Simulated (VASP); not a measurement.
These are PBE GGA, VASP's PBE PAW potentials (set 64) (plane waves; VASP) values and carry that method's errors.

Input for VASP

POSCAR:
```
Na
1.0
 -2.1300000000   2.1300000000   2.1300000000
  2.1300000000  -2.1300000000   2.1300000000
  2.1300000000   2.1300000000  -2.1300000000
Na
1
Cartesian
  0.0000000000   0.0000000000   0.0000000000
```

**KPOINTS**
```
Regular mesh
0
G
  9 9 9
```

### INCAR
```
SYSTEM  =  Na
PREC  =  Accurate; ENCUT  =  400; LREAL  =  .FALSE.
LASPH  =  .TRUE.
EDIFF  =  1E-6; NELM  =  100; ALGO  =  Normal
ISMEAR  =  1; SIGMA  =  0.1
GGA  =  PE
ISIF  =  2
LWAVE  =  .FALSE.; LCHARG  =  .FALSE.
```

POTCAR, in this order: Na_pv (PBE.64 set). Program: vasp_std.

The run wrote:

**OSZICAR**
```
       N       E                     dE             d eps       ncg     rms          rms(c)
DAV:   1     0.160037130130E+02    0.16004E+02   -0.35787E+03   518   0.684E+02
DAV:   2    -0.100543383371E+01   -0.17009E+02   -0.17009E+02   518   0.126E+02
DAV:   3    -0.131175265758E+01   -0.30632E+00   -0.30632E+00   651   0.238E+01
DAV:   4    -0.131427177705E+01   -0.25191E-02   -0.25191E-02   616   0.193E+00
DAV:   5    -0.131430201099E+01   -0.30234E-04   -0.30234E-04   609   0.181E-01    0.206E-01
DAV:   6    -0.131406659667E+01    0.23541E-03   -0.54047E-04   595   0.373E-01    0.139E-01
DAV:   7    -0.131394838270E+01    0.11821E-03   -0.11346E-03   553   0.451E-01    0.151E-02
DAV:   8    -0.131393984740E+01    0.85353E-05   -0.51536E-05   602   0.160E-01    0.297E-03
DAV:   9    -0.131394033176E+01   -0.48436E-06   -0.20030E-07   308   0.608E-03
   1 F= -.13139403E+01 E0= -.13138717E+01  d E =-.206019E-03
```

### OUTCAR
```
------------------------ aborting loop because EDIFF is reached ----------------------------------------
  FORCE on cell =-STRESS in cart. coord.  units (eV):
  Direction    XX          YY          ZZ          XY          YZ          ZX
  --------------------------------------------------------------------------------------
  Total       -0.1243114     -0.1243114     -0.1243114      0.0000000     -0.0000000     -0.0000000
  in kB       -5.1525549     -5.1525549     -5.1525549      0.0000000     -0.0000000     -0.0000000
  external PRESSURE =      -5.1525549 kB  Pullay stress =       0.0000000 kB
  volume of cell :       38.65
      direct lattice vectors                 reciprocal lattice vectors
    -2.130000000  2.130000000  2.130000000     0.000000000  0.234741784  0.234741784
     2.130000000 -2.130000000  2.130000000     0.234741784  0.000000000  0.234741784
     2.130000000  2.130000000 -2.130000000     0.234741784  0.234741784  0.000000000
 POSITION                                       TOTAL-FORCE (eV/Angst)
 -----------------------------------------------------------------------------------
      0.00000      0.00000      0.00000        -0.000000     -0.000000      0.000000
 -----------------------------------------------------------------------------------
    total drift:                               -0.000000     -0.000000      0.000000
  FREE ENERGIE OF THE ION-ELECTRON SYSTEM (eV)
  ---------------------------------------------------
  free  energy   TOTEN  =        -1.3139403318 eV

  energy  without entropy=       -1.3137343124  energy(sigma->0) =       -1.31387166
```
(Selected blocks of OUTCAR.)

### OUTCAR
```
 val. band max:        0.1010916385   @ k =  -0.3333   0.4444   0.1111

 cond. band min:       0.2949194299   @ k =   0.4444   0.0000   0.0000


 Fermi energy:         0.1599050089

 k-point     1 :       0.0000    0.0000    0.0000
  band No.  band energies     occupation
      1     -24.7203      2.00000
      2     -24.7203      2.00000
      3     -24.7203      2.00000
      4      -2.9814      2.00000
      5      11.6725      0.00000
      6      11.6725      0.00000
      7      11.6725      0.00000

 k-point     2 :       0.1111    0.0000    0.0000
  band No.  band energies     occupation
      1     -24.7241      2.00000
      2     -24.7216      2.00000
      3     -24.7203      2.00000
      4      -2.7703      2.00000
      5       9.4828      0.00000
      6      10.6456      0.00000
      7      10.9617      0.00000

 k-point     3 :       0.2222    0.0000    0.0000
  band No.  band energies     occupation
      1     -24.7332      2.00000
      2     -24.7247      2.00000
      3     -24.7203      2.00000
      4      -2.1418      2.00000
      5       6.7231      0.00000
      6       9.4907      0.00000
      7      10.0650      0.00000

 k-point     4 :       0.3333    0.0000    0.0000
  band No.  band energies     occupation
      1     -24.7437      2.00000
      2     -24.7282      2.00000
      3     -24.7203      2.00000
      4      -1.1104      2.00000
      5       4.2565      0.00000
      6       8.6957      0.00000
      7       9.4383      0.00000

 k-point     5 :       0.4444    0.0000    0.0000
  band No.  band energies     occupation
      1     -24.7504      2.00000
      2     -24.7306      2.00000
      3     -24.7202      2.00000
      4       0.2949     -0.06685
      5       2.1340     -0.00000
      6       8.2950      0.00000
      7       9.1226      0.00000

 k-point     6 :       0.1111    0.1111    0.0000
  band No.  band energies     occupation
      1     -24.7303      2.00000
...
```

The crystal is Na in the bcc structure, a metal: the space between the printed valence band maximum and conduction band minimum comes from the discrete 9×9×9 mesh and is no band gap. The cell was not relaxed at this level.
